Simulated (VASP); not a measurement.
# Sb2Ru (Pnnm) in VASP: single point with r2SCAN

Aim: the single point of Sb2Ru with r2SCAN.

All numbers are computed with VASP 6.6.1; they aren't measurements. Logs are shortened: lines on timing, memory, paths and dates and some standing lists are left out, and cuts for length are marked.

**1. The cell of the first run**

Symmetry: Pnnm, No. 58, orthorhombic system. Conventional cell: a = 5.983 Å, b = 6.732 Å, c = 3.234 Å, α = 90.00°, β = 90.00°, γ = 90.00°. Within 3.5 Å of Sb (site symmetry m) lie 3 Ru at 2.65 to 2.68 Å and 3 Sb at 2.86 to 3.23 Å. Within 3.5 Å of Ru (site symmetry 2/m) lie 6 Sb at 2.65 to 2.68 Å and 2 Ru at 3.23 Å.

**2. Single point, r2SCAN**

Contents of POSCAR:

```
Sb2Ru
1.0
    5.9826269800      0.0000000000      0.0000000000
    0.0000000000      6.7324793100      0.0000000000
    0.0000000000      0.0000000000      3.2341811300
Sb Ru
4 2
Direct
    0.1800000000      0.3600000000      0.0000000000
    0.8200000000      0.6400000000      0.0000000000
    0.6800000000      0.1400000000      0.5000000000
    0.3200000000      0.8600000000      0.5000000000
    0.0000000000      0.0000000000      0.0000000000
    0.5000000000      0.5000000000      0.5000000000
```

Contents of INCAR.step1:

```
SYSTEM = Sb2Ru
ALGO = Normal
EDIFF = 1E-4
ENCUT = 520
GGA = PE
ISMEAR = -1
LASPH = .TRUE.
LCHARG = .FALSE.
LREAL = .FALSE.
LWAVE = .TRUE.
NBANDS = 33
NELM = 80
PREC = Accurate
SIGMA = 0.1
```

Contents of INCAR.step2:

```
SYSTEM = Sb2Ru
ALGO = Normal
EDIFF = 1E-6
ENCUT = 520
ISIF = 2
ISMEAR = -1
ISTART = 1
LASPH = .TRUE.
LCHARG = .FALSE.
LMIXTAU = .TRUE.
LREAL = .FALSE.
LWAVE = .FALSE.
METAGGA = R2SCAN
NBANDS = 33
NELM = 80
PREC = Accurate
SIGMA = 0.1
```

Contents of KPOINTS:

```
k-points
0
G
  6 5 10
  0 0 0
```

Potentials or basis: VASP PAW PBE potentials, release 64 (Sb, Ru_pv).

On the command line:

```bash
$ cat potpaw_PBE.64/Sb/POTCAR potpaw_PBE.64/Ru_pv/POTCAR > POTCAR
$ cp INCAR.step1 INCAR
$ mpirun -np 1 vasp_std > vasp.out
$ cp INCAR.step2 INCAR
$ mpirun -np 1 vasp_std > vasp.out
```

OUTCAR:

```text
SYSTEM = Sb2Ru
   EDIFF = 1E-6
   ENCUT = 520
   ISIF = 2
   ISMEAR = -1
   ISTART = 1
   LASPH = .TRUE.
   LREAL = .FALSE.
   METAGGA = R2SCAN
   NELM = 80
   PREC = Accurate

 ion  position               nearest neighbor table
   1  0.180  0.360  0.000-   5 2.65   6 2.68   6 2.68   2 2.86   3 3.71   3 3.71   3 3.71   3 3.71

   2  0.820  0.640  0.000-   5 2.65   6 2.68   6 2.68   1 2.86   4 3.71   4 3.71   4 3.71   4 3.71

   3  0.680  0.140  0.500-   6 2.65   5 2.68   5 2.68   4 2.86   1 3.71   1 3.71   1 3.71   1 3.71

   4  0.320  0.860  0.500-   6 2.65   5 2.68   5 2.68   3 2.86   2 3.71   2 3.71   2 3.71   2 3.71

   5  0.000  0.000  0.000-   1 2.65   2 2.65   3 2.68   4 2.68   3 2.68   4 2.68
   6  0.500  0.500  0.500-   3 2.65   4 2.65   1 2.68   2 2.68   1 2.68   2 2.68

  LATTYP: Found a simple orthorhombic cell.
 ALAT       =     3.2341811300
 B/A-ratio  =     1.8498119739
 C/A-ratio  =     2.0816642728

  Lattice vectors:

 A1 = (   0.0000000000,   0.0000000000,   3.2341811300)
 A2 = (   5.9826269800,   0.0000000000,   0.0000000000)
 A3 = (   0.0000000000,   6.7324793100,   0.0000000000)

Analysis of symmetry for initial positions (statically):
=====================================================================
 Subroutine PRICEL returns:
 Original cell was already a primitive cell.

 Routine SETGRP: Setting up the symmetry group for a
 simple orthorhombic supercell.

 Subroutine GETGRP returns: Found  8 space group operations
 (whereof  4 operations were pure point group operations)
 out of a pool of  8 trial point group operations.

The static configuration has the point symmetry C_2h.
 The point group associated with its full space group is D_2h.

Analysis of symmetry for dynamics (positions and initial velocities):
=====================================================================
 Subroutine PRICEL returns:
 Original cell was already a primitive cell.

 Routine SETGRP: Setting up the symmetry group for a
 simple orthorhombic supercell.

 Subroutine GETGRP returns: Found  8 space group operations
 (whereof  4 operations were pure point group operations)
 out of a pool of  8 trial point group operations.

The dynamic configuration has the point symmetry C_2h.
 The point group associated with its full space group is D_2h.

 Subroutine INISYM returns: Found  8 space group operations
 (whereof  4 operations are pure point group operations),
 and found     1 'primitive' translations

----------------------------------------------------------------------------------------

                                     Primitive cell

  volume of cell :     130.2661

  direct lattice vectors                    reciprocal lattice vectors
     5.982626980  0.000000000  0.000000000     0.167150652  0.000000000  0.000000000
     0.000000000  6.732479310  0.000000000     0.000000000  0.148533691  0.000000000
     0.000000000  0.000000000  3.234181130     0.000000000  0.000000000  0.309197277

  length of vectors
     5.982626980  6.732479310  3.234181130     0.167150652  0.148533691  0.309197277

  position of ions in fractional coordinates (direct lattice)
     0.180000000  0.360000000  0.000000000
     0.820000000  0.640000000  0.000000000
     0.680000000  0.140000000  0.500000000
     0.320000000  0.860000000  0.500000000
     0.000000000  0.000000000  0.000000000
     0.500000000  0.500000000  0.500000000

  ion indices of the primitive-cell ions
   primitive index   ion index
                 1           1
                 2           2
                 3           3
                 4           4
                 5           5
                 6           6

----------------------------------------------------------------------------------------

 KPOINTS: k-points

Automatic generation of k-mesh.
 Grid dimensions read from file:
 generate k-points for:    6    5   10

 Generating k-lattice:

  Cartesian coordinates                     Fractional coordinates (reciprocal lattice)
     0.027858442  0.000000000  0.000000000     0.166666667  0.000000000  0.000000000
     0.000000000  0.029706738  0.000000000     0.000000000  0.200000000  0.000000000
     0.000000000  0.000000000  0.030919728     0.000000000  0.000000000  0.100000000

  Length of vectors
     0.027858442  0.029706738  0.030919728

  Shift w.r.t. Gamma in fractional coordinates (k-lattice)
     0.000000000  0.000000000  0.000000000

 Subroutine IBZKPT returns following result:
 ===========================================

 Found     72 irreducible k-points:

 Following reciprocal coordinates:
            Coordinates               Weight
  0.000000  0.000000  0.000000      1.000000
  0.166667  0.000000  0.000000      2.000000
  0.333333  0.000000  0.000000      2.000000
  0.500000  0.000000  0.000000      1.000000
  0.000000  0.200000  0.000000      2.000000
  0.166667  0.200000  0.000000      4.000000
[... 16 lines left out ...]
  0.333333  0.400000  0.100000      8.000000
  0.500000  0.400000  0.100000      4.000000
 [... further k-points ...]
   k-points           NKPTS =     72   k-points in BZ     NKDIM =     72   number of bands    NBANDS=     33
   number of dos      NEDOS =    301   number of ions     NIONS =      6
   total plane-waves  NPLWV =  57600
   dimension x,y,z NGX =    48 NGY =   50 NGZ =   24
   dimension x,y,z NGXF=    96 NGYF=  100 NGZF=   48
   ions per type =               4   2
   NGX,Y,Z   is equivalent  to a cutoff of  13.34, 12.35, 12.34 a.u.
   NGXF,Y,Z  is equivalent  to a cutoff of  26.68, 24.69, 24.67 a.u.
 SYSTEM =  Sb2Ru
   PREC   = accura    normal or accurate (medium, high low for compatibility)
   ISTART =      1    job   : 0-new  1-cont  2-samecut
   ICHARG =      0    charge: 1-file 2-atom 10-const
   ISPIN  =      1    spin polarized calculation?
   LNONCOLLINEAR =      F non collinear calculations
   LSORBIT =      F    spin-orbit coupling
   LASPH  =      T    aspherical Exc in radial PAW
   ENCUT  =  520.0 eV  38.22 Ry    6.18 a.u.  11.12 12.52  6.01*2*pi/ulx,y,z
   NELM   =     80;   NELMIN=  2; NELMDL=  0     # of ELM steps
   EDIFF  = 0.1E-05   stopping-criterion for ELM
   LREAL  =      F    real-space projection
   EDIFFG = 0.1E-04   stopping-criterion for IOM
   NSW    =      0    number of steps for IOM
   IBRION =     -1    ionic relax: 0-MD 1-quasi-New 2-CG
   NFREE  =      0    steps in history (QN), initial steepest desc. (CG)
   ISIF   =      2    stress and relaxation
   ISYM   =      2    0-nonsym 1-usesym 2-fastsym
   POTIM  = 0.5000    time-step for ionic-motion
   TEBEG  =    0.0;   TEEND  =   0.0 temperature during run
   PSTRESS=    0.0 pullay stress
   NELECT =      48.0000    total number of electrons
   NUPDOWN=      -1.0000    fix difference up-down
   EMIN   =  10.00;   EMAX   =-10.00  energy-range for DOS
   EFERMI =   0.00;   METHOD = LEGACY
   ISMEAR =    -1;   SIGMA  =   0.10  broadening in eV -4-tet -1-fermi 0-gaus
   EFERMI_NEDOS =   21; number of points for ismear=-14 and -15
   IALGO  =     38    algorithm
   IMIX   =      4    mixing-type and parameters
     AMIX     =   0.40;   BMIX     =  1.00
     AMIX_MAG =   1.60;   BMIX_MAG =  1.00
  volume/ion in A,a.u.               =      21.71       146.51
  Fermi-wavevector in a.u.,A,eV,Ry     =   1.173667  2.217909 18.741940  1.377494
  Thomas-Fermi vector in A             =   2.310076
   LORBIT       =      0    0 simple, 1 ext, 2 COOP (PROOUT), +10 PAW based schemes
   METAGGA = R2SCAN    functional components
   LHFCALC =     F    Hartree Fock is set to
   AEXX    =    0.0000 exact exchange contribution
   IVDW    =     0    specifies the selected vdW correction
   LEPSILON=     F    determine dielectric tensor
   LRPA    =     F    only Hartree local field effects (RPA)
 non-spin polarized calculation
  energy-cutoff  :      520.00
  volume of cell :      130.27
 maximum number of plane-waves:      3544
 NGX is ok and might be reduce to    48
   NGX = 23   NGY = 25   NGZ = 13

 number of electron      48.0000009 magnetization

 Free energy of the ion-electron system (eV)
  ---------------------------------------------------
  ext. energy  EPLUGINS =         0.00000000
  ---------------------------------------------------
  free energy    TOTEN  =      -155.39445481 eV

  energy without entropy =     -155.37863792  energy(sigma->0) =     -155.38654636

 E-fermi :   9.1546     XC(G=0): -11.7555

 val. band max:        8.9630851128   @ k =   0.5000   0.4000   0.5000
 cond. band min:       9.2533038852   @ k =   0.0000   0.0000   0.3000
 fundamental gap:      0.2902187724
 Fermi energy:         9.1545720532

 k-point     1 :       0.0000    0.0000    0.0000
  band No.  band energies     occupation
      1     -34.4916      2.00000
      2     -34.4899      2.00000
      3     -34.4730      2.00000
      4     -34.4718      2.00000
      5     -34.2298      2.00000
      6     -34.2268      2.00000
[... 25 lines left out ...]
     32      15.8274      0.00000
     33      16.1499      0.00000

 k-point     2 :       0.1667    0.0000    0.0000
  band No.  band energies     occupation
      1     -34.4915      2.00000
      2     -34.4901      2.00000
      3     -34.4729      2.00000
      4     -34.4719      2.00000
      5     -34.2296      2.00000
      6     -34.2270      2.00000
[... 25 lines left out ...]
     32      15.5988      0.00000
     33      15.7022      0.00000

 k-point     3 :       0.3333    0.0000    0.0000
  band No.  band energies     occupation
      1     -34.4912      2.00000
      2     -34.4904      2.00000
      3     -34.4727      2.00000
      4     -34.4721      2.00000
      5     -34.2291      2.00000
      6     -34.2276      2.00000
[... 25 lines left out ...]
     32      15.3421      0.00000
     33      15.5374      0.00000

 k-point     4 :       0.5000    0.0000    0.0000
  band No.  band energies     occupation
      1     -34.4908      2.00000
      2     -34.4908      2.00000
      3     -34.4724      2.00000
      4     -34.4724      2.00000
      5     -34.2283      2.00000
      6     -34.2283      2.00000
[... 673 lines left out ...]
     32      14.3010      0.00000
     33      16.4550      0.00000

 k-point    23 :       0.3333    0.4000    0.1000
  band No.  band energies     occupation
      1     -34.4896      2.00000
      2     -34.4894      2.00000
      3     -34.4814      2.00000
      4     -34.4813      2.00000
      5     -34.2278      2.00000
      6     -34.2273      2.00000
[... 25 lines left out ...]
     32      13.9306      0.00000
     33      15.5317      0.00000

 k-point    24 :       0.5000    0.4000    0.1000
  band No.  band energies     occupation
      1     -34.4895      2.00000
      2     -34.4895      2.00000
      3     -34.4813      2.00000
      4     -34.4813      2.00000
      5     -34.2275      2.00000
      6     -34.2275      2.00000
[... 25 lines left out ...]
     32      13.7236      0.00000
     33      16.1640      0.00000

 [... further k-points ...]
[... 5 lines left out ...]
  --------------------------------------------------------------------------------------
  -------------------------------------------------------------------------------------
  Total       -0.9531859     -0.8105360     -1.4183674      0.0000000      0.0000000      0.0000000
  in kB      -11.7234893     -9.9690005    -17.4448821      0.0000000      0.0000000      0.0000000
  external PRESSURE =     -13.0457907 kB  Pullay stress =       0.0000000 kB

 VOLUME and BASIS-vectors are now :
 -----------------------------------------------------------------------------
  energy-cutoff  :      520.00
  volume of cell :      130.27
      direct lattice vectors                 reciprocal lattice vectors
     5.982626980  0.000000000  0.000000000     0.167150652  0.000000000  0.000000000
     0.000000000  6.732479310  0.000000000     0.000000000  0.148533691  0.000000000
     0.000000000  0.000000000  3.234181130     0.000000000  0.000000000  0.309197277

 POSITION                                       TOTAL-FORCE (eV/Angst)
 -----------------------------------------------------------------------------------
      1.07687      2.42369      0.00000         0.276244     -0.127075     -0.000000
      4.90575      4.30879      0.00000        -0.276244      0.127075      0.000000
      4.06819      0.94255      1.61709         0.276244      0.127075      0.000000
      1.91444      5.78993      1.61709        -0.276244     -0.127075     -0.000000
      0.00000      0.00000      0.00000         0.000000     -0.000000      0.000000
      2.99131      3.36624      1.61709         0.000000     -0.000000      0.000000
 -----------------------------------------------------------------------------------
    total drift:                                0.000000     -0.000000     -0.000000

  FREE ENERGIE OF THE ION-ELECTRON SYSTEM (eV)
  ---------------------------------------------------
  free  energy   TOTEN  =      -155.3944548061 eV

  energy  without entropy=     -155.3786379176  energy(sigma->0) =     -155.38654636
```

Run time: 6.3 min. Hardware: 1 thread of Intel Xeon Platinum 8488C (Sapphire Rapids), shared host; peak memory 0.42 GiB.

What came out:

```
Free energy            : -155.3945 eV
Pressure               : -1.3 GPa
Largest force          : 0.304 eV/Å
Band gap on the k mesh : 0.29 eV (least direct gap 0.80 eV)
```

Forces on the atoms (eV/Å):
```
Sb   0.276 -0.127  0.000
Sb  -0.276  0.127  0.000
Sb   0.276  0.127  0.000
Sb  -0.276 -0.127  0.000
Ru   0.000  0.000  0.000
Ru   0.000  0.000  0.000
```

Stress tensor (GPa, compression positive):
```
-1.17  0.00  0.00
 0.00 -1.00  0.00
 0.00  0.00 -1.74
```

Caveat: the PAW data sets were made with another functional, which shifts forces and pressure a little; spin-orbit coupling is left out, which moves the levels of the heavy elements.
